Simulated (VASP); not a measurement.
Take FeGe (B20), from the solid elements, with no thermal terms, in VASP with PAW potentials, and its formation energy.

### Question
One run gives -0.205 eV/atom. Which level is it?
A. PBEsol
B. r2SCAN
C. PBE
D. LDA

### Answer
A, PBEsol.  The others give -0.097 (PBE), -0.273 (LDA), 0.101 (r2SCAN). The magnetic states of FeGe differ: it is ferromagnetic with about 1.1 μB per Fe in PBE and PBEsol and 2.2 μB in r2SCAN, while the LDA run has no moments.

Only levels that ran to the end are used. Left out are those held back, those with too coarse a band path, GW runs whose mesh misses a band edge, hybrids' fits of cells that aren't cubic and levels without matching references; a question may draw on a part of the rest.
